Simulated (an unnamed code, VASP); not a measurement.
## Cross-check of SiS2 between VASP and the unnamed code

One calculation is typed for both programs; each brings its own data sets. How far apart do they land? The cell is taken from a series of runs on this material, whose earlier steps may have relaxed, scaled, displaced or heated it; both programs get it as it stands.

Main program and level: unnamed code; plane waves, with VASP 6.6.1 beside it; PBE0.

## 1. Starting point

The cell holds 3 atoms: 1 Si and 2 S. Cell: a = 3.301 Å, b = 3.301 Å, c = 28.500 Å, α = 90.0°, β = 90.0°, γ = 120.0°. Vacuum lies along c.

## 2. The unnamed code: single point, PBE0

The unnamed code runs on its PAW soft_1 files.

A single point takes one fixed geometry, so differences don't come from the geometry; what else differs is listed under the comparison.

Input file input.yaml:

```yaml
crystal:
  lattice:
    - [3.3007335423, 0.0, 0.0]
    - [-1.6503667711, 2.8585190987, 0.0]
    - [0.0, 0.0, 28.5]
  atoms:
    - { symbol: Si, position: [0.0, 0.0, 0.5] }
    - { symbol: S, position: [0.3333333333, 0.6666666667, 0.5464422457] }
    - { symbol: S, position: [0.6666666667, 0.3333333333, 0.4535577543] }
  periodic: [true, true, false]
kpoints:
  mp_grid: { grid: [6, 6, 1] }
  band_path:
    path:
      - [0.0, 0.0, 0.0]
      - [0.5, 0.0, 0.0]
      - [0.3333333333, 0.3333333333, 0.0]
      - [0.15, 0.0, 0.0]
    npoints: 1
hamiltonian:
  xc: pbe0
  pseudopotentials: { kind: paw, paw: { folder: soft_1 } }
scf:
  occupations: { method: fixed }
  n_extra_bands: 5
output:
  eigenvalues: true
```

The run is started by

```sh
$ dft run input.yaml --threads 4 --pin off --max-ram 17510MiB --backend cpu --events-out ev --progress --plain --runs-dir out
```

Numbers of over 12 decimals in the logs are rounded to 6 here.

The program printed:

```text
scf.n_extra_bands = 5 over 8 filled bands (N_el = 16.0): the run solves 13 bands
Engine: dft, aarch64-unknown-linux-gnu
Pseudopotentials: kind: paw
Pseudopotential: Si, paw, valence charge 4, recommended cutoff 420 eV (normal), soft_1/Si.paw
Pseudopotential: S, paw, valence charge 6, recommended cutoff 420 eV (normal), soft_1/S.paw
Functional definition: PBE0
  parameter a = 0.25
  parameter kappa = 0.804
  parameter beta = 0.066725
  exchange = (1 - a)*pbe_x(kappa = kappa, mu = beta*pi^2/3) + a*exact_x
  correlation = pbe_c(beta = beta)
davidson cushion auto → on  (no smearing: the cushion is to keep the highest requested band from converging to the state above it; pin scf.eigensolver.cushion to override)
Crystal: 3 atoms, lattice volume = 268.903 Å³
Basis set: ecut = 420 eV, 5363 PW (Γ)
Bands: 13, of which v1, the nominal top of the filled ones, is band 8 counted from 1 (7 counted from 0)
Symmetry: 12 space group operations
Space group: P-3m1 (ITA 164), of the structure as read, at distance tolerance 6.5e-5 Å
k-points: 7 of 36
Non-local potential: Si, projectors of the file, l = 0: 2, l = 1: 2, l = 2: 1
Non-local potential: S, projectors of the file, l = 0: 2, l = 1: 2, l = 2: 1
PAW form: soft (Blöchl's): semilocal exchange-correlation on the pseudo side does not see the compensation charge
PAW frozen core: Si, regenerated for the run's functional, and the local potential with it (the file was generated under x = pbe(κ = 0.804, μ = 0.219515), c = pbe(β = 0.066725))
PAW frozen core: S, regenerated for the run's functional, and the local potential with it (the file was generated under x = pbe(κ = 0.804, μ = 0.219515), c = pbe(β = 0.066725))
PAW one-centre angular grid: Si, 110 points (default); XC on 64 Gauss nodes
PAW one-centre angular grid: S, 110 points (default); XC on 64 Gauss nodes
Initial density: superposition of atomic densities (neutral atoms: chi_scale 0, normalization atom)
Initial wavefunctions: pseudopotential atomic-orbital guess
Functional: x = pbe(κ = 0.804, μ = 0.219515), c = pbe(β = 0.066725), warm-up for x = 0.75 pbe(κ = 0.804, μ = 0.219515) + 0.25 exact, c = pbe(β = 0.066725)
iter 1 solved again at ethr=6.18e-3 eV; its pass at ethr=1.00e-1 eV (dr2=9.89e-1 eV) is discarded
SCF iter   1: F=—  HF=-2441.852893 eV  |F-HF|=—  |Δ(HF+E_count)|=         —  Δρ=1.95e-2  dr2=1.01e0  ethr=6.18e-3  ⟨swp⟩=4.6  Hψ=622  notcnv=0
preconditioner: auto → none  [insulator: Δε(μ)=1.757 eV  Ē_g=11.424 eV  n_scr=14 (ndim 8)  ℏωp=9.1 eV  f_vac=0.754]
iter 2 solved again at ethr=6.14e-4 eV; its pass at ethr=6.18e-3 eV (dr2=9.83e-2 eV) is discarded
SCF iter   2: F=—  HF=-2441.591374 eV  |F-HF|=—  |Δ(HF+E_count)|=   2.62e-1  Δρ=8.13e-3  dr2=9.92e-2  ethr=6.14e-4  ⟨swp⟩=3.7  Hψ=471  notcnv=0  defer=2
SCF iter   3: F=—  HF=-2441.586716 eV  |F-HF|=—  |Δ(HF+E_count)|=   4.66e-3  Δρ=2.72e-3  dr2=1.68e-2  ethr=6.14e-4  ⟨swp⟩=2.9  Hψ=218  notcnv=0  defer=1
SCF iter   4: F=—  HF=-2441.588582 eV  |F-HF|=—  |Δ(HF+E_count)|=   1.87e-3  Δρ=1.10e-3  dr2=1.29e-2  ethr=1.05e-4  ⟨swp⟩=4.3  Hψ=293  notcnv=0
SCF iter   5: F=-2441.585476 eV  HF=-2441.585494 eV  |F-HF|=1.74e-5  |Δ(HF+E_count)|=   3.09e-3  Δρ=2.00e-4  dr2=8.19e-5  ethr=8.05e-5  ⟨swp⟩=3.1  Hψ=261  notcnv=0
SCF 1 stopped early in 5 iterations: F = -2441.585476 eV  dr2 = 8.19e-5
  greatest PAW one-centre occupation: 0.864 electrons in one spin orbital (limit 2), on the S atom at site 2 (counted from 0), in its partial waves of l = 0
Initial density: handed on by an earlier stage of this run
Initial wavefunctions: those handed on with the density
Functional: x = 0.75 pbe(κ = 0.804, μ = 0.219515) + 0.25 exact, c = pbe(β = 0.066725)
Frozen-core exchange: fock
SCF iter   1: F=—  HF=-2443.725226 eV  |F-HF|=—  |Δ(HF+E_count)|=         —  Δρ=2.11e-3  dr2=1.63e-2  ethr=5.12e-6  ⟨swp⟩=11.7  Hψ=581  notcnv=0
preconditioner: auto → none  [insulator: Δε(μ)=2.950 eV  Ē_g=13.554 eV  n_scr=14 (ndim 8)  ℏωp=9.1 eV  f_vac=0.759]
SCF iter   2: F=—  HF=-2443.719274 eV  |F-HF|=—  |Δ(HF+E_count)|=   5.95e-3  Δρ=4.96e-4  dr2=1.70e-3  ethr=5.12e-6  ⟨swp⟩=4.6  Hψ=353  notcnv=0
SCF iter   3: F=—  HF=-2443.726283 eV  |F-HF|=—  |Δ(HF+E_count)|=   7.01e-3  Δρ=3.10e-4  dr2=2.20e-4  ethr=4.45e-6  ⟨swp⟩=4.7  Hψ=325  notcnv=0  defer=1
SCF iter   4: F=—  HF=-2443.726203 eV  |F-HF|=—  |Δ(HF+E_count)|=   8.02e-5  Δρ=3.22e-5  dr2=3.09e-5  ethr=1.12e-6  ⟨swp⟩=2.9  Hψ=228  notcnv=0
SCF iter   5: F=—  HF=-2443.726428 eV  |F-HF|=—  |Δ(HF+E_count)|=   2.25e-4  Δρ=6.43e-5  dr2=9.94e-6  ethr=9.92e-9  ⟨swp⟩=6.9  Hψ=465  notcnv=0  defer=6
SCF iter   6: F=-2443.726425 eV  HF=-2443.726425 eV  |F-HF|=1.28e-8  |Δ(HF+E_count)|=   3.37e-6  Δρ=3.33e-6  dr2=7.94e-7  ethr=9.92e-9  ⟨swp⟩=4.3  Hψ=329  notcnv=0  defer=1
SCF 2 stopped early in 6 iterations: F = -2443.726425 eV  dr2 = 7.94e-7
  greatest PAW one-centre occupation: 0.860 electrons in one spin orbital (limit 2), on the S atom at site 2 (counted from 0), in its partial waves of l = 0
hybrid outer 1: dexx = +8.967e-3 eV, tail = 5.94e-6 eV
Frozen-core exchange: fock
SCF iter   1: F=—  HF=-2443.726421 eV  |F-HF|=—  |Δ(HF+E_count)|=         —  Δρ=1.06e-5  dr2=2.11e-7  ethr=1.86e-7  ⟨swp⟩=4.1  Hψ=236  notcnv=0
preconditioner: auto → none  [insulator: Δε(μ)=2.971 eV  Ē_g=13.565 eV  n_scr=14 (ndim 8)  ℏωp=9.1 eV  f_vac=0.760]
iter 2 solved again at ethr=8.43e-11 eV; its pass at ethr=1.09e-9 eV (dr2=1.35e-8 eV) is discarded
SCF iter   2: F=-2443.726421 eV  HF=-2443.726421 eV  |F-HF|=3.75e-9  |Δ(HF+E_count)|=   3.13e-9  Δρ=3.76e-6  dr2=5.17e-8  ethr=8.43e-11  ⟨swp⟩=3.0  Hψ=578  notcnv=0
SCF 3 converged in 2 iterations: F = -2443.726421 eV  dr2 = 5.17e-8
hybrid outer 2: dexx = +2.211e-7 eV, tail = 1.08e-7 eV, Δε = 4.21e-4 eV (about 6.57e-5 eV left of the loop's levels)
NSCF: frozen V_eff on 4 k-points
hybrid SCF converged: 2 outer / 8 inner (+5 warm-up), last move |dexx| = 2.21e-7 eV, tail = 1.08e-7 eV
Stability not checked: this state was not tested for a lower state beside it, because the functional holds exact exchange (a hybrid, or Hartree-Fock), whose exchange loop this test does not read (fock_operator; see scf.lower_state_search)
Free energy (F): -2443.726421 eV
Frozen-core exchange: fock
Harris-Foulkes:  -2443.726421 eV  (|F-HF|=3.75e-9)
Internal energy: -2443.726421 eV  (E = F + TS)
E sigma→0 (E₀):  -2443.726421 eV
Fermi energy:    -7.455266 eV
--- Per-component energies (eV) ---
  E_band       = -216.249497
  E_kinetic    = 255.770399
  E_local      = -14106.537531  (includes V_loc(G=0)·N_el)
  E_nonlocal   = 88.036851
  E_hartree    = 6903.174649
  E_xc         = -181.720503
  E_vxc        = -166.696354  (∫ρ·V_xc dr)
  E_exx        = -35.100071  (= α·E_x^exact, valence–valence)
  E_paw        = -1748.576856  (= ΣΔE_a)
  E_vpaw       = -22.973735  (= ΣTr[D̂ρ^β])
  E_aug_tail   = 0.000032  (compensation charges beyond the density's cutoff)
  E_ewald      = 6381.458220
  E_core_change = -0.231611  (= ΣΔE_core)
  E_smearing   = -0.000000  (= −TS)
  E_closure    = 0.000000  (closes the sum)
  Σ components = -2443.726421   (vs F -2443.726421, Δ=4.55e-13)
--- Band table (eV; the first three rows and the last of 7) ---
  k-point 0: bands = [... 4 lower, -7.9019, -7.9019, -7.8913, -7.8913, -1.8408, -1.1490, -0.3671, -0.3671, ... 1 higher]
  k-point 1: bands = [... 4 lower, -9.2059, -9.0942, -8.5805, -7.4553, -2.0379, -0.2856, 0.2849, 0.4518, ... 1 higher]
  k-point 2: bands = [... 4 lower, -10.6438, -10.3049, -8.4358, -7.8538, -3.7220, -0.3791, 0.0960, 1.4730, ... 1 higher]
  k-point 6: bands = [... 4 lower, -12.7426, -12.2196, -8.6259, -8.6259, -2.5618, 0.9832, 0.9832, 2.4612, ... 1 higher]
  the weakly bound empty levels are not read free of the cell's end (exact_exchange)
```

It took 33 s on 4 threads of Arm Neoverse V1, shared host; peak memory 2.7 GiB.

## 3. VASP: single point, PBE0

The same cell, functional and mesh now go to VASP, with its own data sets.

Lines of VASP's logs that name or quote its potential files are left out.

The run reads the wave functions of an earlier VASP run, which isn't shown here.

Input file INCAR:

```
SYSTEM = SiS2
PREC = Accurate
ENCUT = 400
EDIFF = 1E-06
NELM = 100
ISMEAR = 0
SIGMA = 0.01
LREAL = .FALSE.
ALGO = Normal
LHFCALC = .TRUE.
AEXX = 0.25
GGA = PE
LASPH = .TRUE.
NBANDS = 14
PRECFOCK = Fast
LORBIT = 11
LWAVE = .FALSE.
LCHARG = .FALSE.
KPAR = 4
NCORE = 2
ISIF = 2
LDIPOL = .TRUE.
IDIPOL = 3
DIPOL = 0.5 0.5 0.5
LVHAR = .TRUE.
```

Input file POSCAR:

```
SiS2
1.0
    3.3007335423      0.0000000000      0.0000000000
   -1.6503667711      2.8585190987      0.0000000000
    0.0000000000      0.0000000000     28.5000000000
Si S
1 2
Direct
    0.0000000000      0.0000000000      0.5000000000
    0.3333333333      0.6666666667      0.5464422457
    0.6666666667      0.3333333333      0.4535577543
```

Input file KPOINTS:

```
Automatic mesh
0
Gamma
6 6 1
0 0 0
```

The projector-augmented-wave data sets are Si and S (PBE family, release 64).

The run is started by

```sh
$ mpirun -np 8 vasp_std
```

The program printed:

```text
[banner, memory and clock lines left out]
running    8 mpi-ranks, on    1 nodes
 distrk:  each k-point on    2 cores,    4 groups
 distr:  one band on    2 cores,    1 groups

 POSCAR found type information on POSCAR SiS
 POSCAR found :  2 types and       3 ions
 LDA part: xc-table for (Slater+PW92), standard interpolation
 found WAVECAR, reading the header
 POSCAR, INCAR and KPOINTS ok, starting setup
 FFT: planning ... GRIDC
 FFT: planning ... GRID_SOFT
 FFT: planning ... GRID
 reading WAVECAR
 the WAVECAR file was read successfully
 initial charge from wavefunction
 entering main loop
       N       E                     dE             d eps       ncg     rms          rms(c)
DAV:   1    -0.200806040388E+02   -0.20081E+02   -0.37353E-01   262   0.406E+00    0.251E+00
DAV:   2    -0.200867735660E+02   -0.61695E-02   -0.32634E-02   268   0.988E-01    0.176E+00
DAV:   3    -0.200853452746E+02    0.14283E-02   -0.20614E-03   268   0.301E-01    0.105E+00
DAV:   4    -0.200850167317E+02    0.32854E-03   -0.54414E-04   276   0.147E-01    0.598E-01
DAV:   5    -0.200849059707E+02    0.11076E-03   -0.84746E-05   262   0.606E-02    0.333E-01
DAV:   6    -0.200848634892E+02    0.42482E-04   -0.32718E-05   262   0.373E-02    0.184E-01
DAV:   7    -0.200848525728E+02    0.10916E-04   -0.11121E-05   274   0.212E-02    0.101E-01
DAV:   8    -0.200848499166E+02    0.26562E-05   -0.22042E-06   240   0.960E-03    0.567E-02
DAV:   9    -0.200848495220E+02    0.39468E-06   -0.73886E-07   212   0.596E-03
   1 F= -.20084850E+02 E0= -.20084850E+02  d E =-.136041E-34
```

From OUTCAR (step 3):

```text
ion  position               nearest neighbor table
   1  0.000  0.000  0.500-   2 2.32   3 2.32   2 2.32   3 2.32   3 2.32   2 2.32
   2  0.333  0.667  0.546-   1 2.32   1 2.32   1 2.32
   3  0.667  0.333  0.454-   1 2.32   1 2.32   1 2.32

  LATTYP: Found a hexagonal cell.
 ALAT       =     3.3007335423
 C/A-ratio  =     8.6344443242

 Subroutine GETGRP returns: Found 12 space group operations
 (whereof 12 operations were pure point group operations)

The static configuration has the point symmetry D_3d.

 Found      7 irreducible k-points:

   k-points           NKPTS =      7   k-points in BZ     NKDIM =     36   number of bands    NBANDS=     14

   dimension x,y,z NGX =    24 NGY =   24 NGZ =  192
   dimension x,y,z NGXF=    48 NGYF=   48 NGZF=  384

   ENCUT  =  400.0 eV  29.40 Ry    5.42 a.u.   5.38  5.38 46.48*2*pi/ulx,y,z

   NELECT =      16.0000    total number of electrons

 k-points in reciprocal lattice and weights: Automatic mesh
   0.00000000  0.00000000  0.00000000       0.028
   0.16666667  0.00000000  0.00000000       0.167
   0.33333333  0.00000000  0.00000000       0.167
   0.50000000  0.00000000  0.00000000       0.083
   0.16666667  0.16666667  0.00000000       0.167
   0.33333333  0.16666667  0.00000000       0.333
   0.33333333  0.33333333  0.00000000       0.056

  exchange ACFDT corr.  =         0.00000000  see jH, gK, PRB 81, 115126

 dipolmoment           0.000000      0.000000     -0.000000 electrons x Angstroem

 average (electrostatic) potential at core
       1 -89.8766       2 -90.7778       3 -90.7778

 E-fermi :  -5.0139

 k-point     1 :       0.0000    0.0000    0.0000
  band No.  band energies     occupation
    ...
      4      -6.4126      2.00000
      5      -5.5432      2.00000
      6      -5.5432      2.00000
      7      -5.5390      2.00000
      8      -5.5390      2.00000
      9       0.5483      0.00000
     10       1.2354      0.00000
     11       1.9915      0.00000
     12       1.9915      0.00000
     13       2.1821      0.00000
    ...

 k-point     2 :       0.1667    0.0000    0.0000
  band No.  band energies     occupation
    ...
      4      -8.4093      2.00000
      5      -6.8504      2.00000
      6      -6.7314      2.00000
      7      -6.2364      2.00000
      8      -5.0995      2.00000
      9       0.3256      0.00000
     10       2.0841      0.00000
     11       2.6563      0.00000
     12       2.8097      0.00000
     13       2.8166      0.00000
    ...

 k-point     3 :       0.3333    0.0000    0.0000
  band No.  band energies     occupation
    ...
      4     -10.4487      2.00000
      5      -8.2925      2.00000
      6      -7.9498      2.00000
      7      -6.0901      2.00000
      8      -5.4957      2.00000
      9      -1.3619      0.00000
     10       1.9984      0.00000
     11       2.4620      0.00000
     12       3.8270      0.00000
     13       3.9662      0.00000
    ...

  Total       -1.2143019     -1.2143019     -1.3936891     -0.0000000      0.0000000     -0.0000000
  in kB       -7.2350385     -7.2350385     -8.3038609     -0.0000000      0.0000000     -0.0000000
  external PRESSURE =      -7.5913126 kB  Pullay stress =       0.0000000 kB

  energy-cutoff  :      400.00
  volume of cell :      268.90
      direct lattice vectors                 reciprocal lattice vectors
     3.300733542  0.000000000  0.000000000     0.302962959  0.174915746  0.000000000
    -1.650366771  2.858519099  0.000000000     0.000000000  0.349831492  0.000000000
     0.000000000  0.000000000 28.500000000     0.000000000  0.000000000  0.035087719

 POSITION                                       TOTAL-FORCE (eV/Angst)
 -----------------------------------------------------------------------------------
      0.00000      0.00000     14.25000        -0.000000      0.000000      0.000000
     -0.00000      1.90568     15.57360        -0.000000      0.000000     -0.511285
      1.65037      0.95284     12.92640         0.000000     -0.000000      0.511285
 -----------------------------------------------------------------------------------
    total drift:                                0.000000     -0.000000     -0.000004

  FREE ENERGIE OF THE ION-ELECTRON SYSTEM (eV)
  ---------------------------------------------------
  free  energy   TOTEN  =       -20.0848495220 eV

  energy  without entropy=      -20.0848495220  energy(sigma->0) =      -20.08484952

 vacuum level on the upper side and lower side of the slab         2.331         2.331

 total charge
# of ion       s       p       d       tot
------------------------------------------
    1        0.655   0.782   0.000   1.437
    2        1.348   2.402   0.000   3.750
    3        1.348   2.402   0.000   3.750
--------------------------------------------------
tot          3.352   5.585   0.000   8.937

[... 3 further parts left out ...]
```

The k-mesh is coarse for unscreened exact exchange, which converges slowly with it.

## 4. Differences

Known differences besides the potentials themselves: exact exchange at q = 0 is treated differently, which shows on coarse meshes; VASP keeps PBE cores, the unnamed code makes them for the functional; fixed occupations in the unnamed code, narrow Gaussian smearing in VASP; the unnamed code cuts the interaction across the vacuum, VASP repeats the sheet with a dipole correction (LDIPOL); the cutoff is 420 eV in the unnamed code and 400 eV in VASP; VASP takes a coarser grid for exact exchange (PRECFOCK = Fast). Total energies have different zeros and are not compared.

Both answers:

| quantity | unnamed code | VASP | difference |
| --- | --- | --- | --- |
| gap on the k mesh (eV) | 2.971 | 2.977 | -0.005 |

A gap on the mesh is an upper bound, since the band edges may lie between its points. Where the cell holds vacuum, a pressure given here is an average over it and none of the material.

## 5. Results

| Quantity | Value |
| --- | --- |
| difference in gap on the k mesh (single point, PBE0) | -0.0053 eV |

In words: The difference in gap on the k mesh is -0.0053 eV (single point, PBE0), within the 0.08 eV picked in this series as the mark of a large difference. Such differences can come from data sets, numerical settings and the points named under the comparisons, not from the functional's error against experiment.

[Lines on the potential files, build, host, timing and source positions are cut from VASP's logs without a mark.]

[Logs are printed without paths, hosts, clocks, repeated set-up lines and the standing remarks that a program may print on its own settings, such as how far it seeks lower states.]

[Hosts, paths, dates, database ids (printed as entryN), source tags and the programs' standing remarks are cut or masked in the printed files.]

[VASP runs that did not converge can be left out without a line of their own.]
